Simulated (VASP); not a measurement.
Given:

```yaml
crystal:
  lattice:
    - [6.15940, 0.00000, 0.00000]
    - [4.10627, 4.59095, 0.00000]
    - [0.00000, 0.00000, 26.48527]
  atoms:
    - { symbol: Pb, position: [0.14186, 0.14186, 0.31900] }
    - { symbol: Pb, position: [0.45321, 0.45321, 0.34991] }
    - { symbol: Pb, position: [0.74923, 0.74923, 0.39104] }
    - { symbol: Pb, position: [0.04945, 0.04945, 0.43508] }
    - { symbol: Pb, position: [0.35380, 0.35380, 0.47617] }
    - { symbol: Pb, position: [0.64620, 0.64620, 0.52383] }
    - { symbol: Pb, position: [0.95055, 0.95055, 0.56492] }
    - { symbol: Pb, position: [0.25077, 0.25077, 0.60896] }
    - { symbol: Pb, position: [0.54679, 0.54679, 0.65009] }
    - { symbol: Pb, position: [0.85814, 0.85814, 0.68100] }
```

All values below come from PBE GGA, VASP's PBE PAW potentials (set 64) (plane waves; VASP). Run with PREC = Normal, 400 eV cut-off, 6×6×1 Γ-centred mesh, first-order Methfessel-Paxton smearing of 0.10 eV, potentials Pb_d.

Unless said otherwise, spin-orbit coupling is left out, though it shifts the bands of the heavy elements here.

Problem. What does the run give for the energy per atom (σ→0), band gap (on the k-mesh) with the smallest direct gap where there is one?

Solution. 
| Property | Result |
|---|---|
| band gap (on the k-mesh) | none (metal, semimetal or under 0.01 eV) |
| energy per atom (σ→0) | -3.437 eV/atom |

The cell is a thin slab with vacuum, built from Pb (fcc): (210) face.
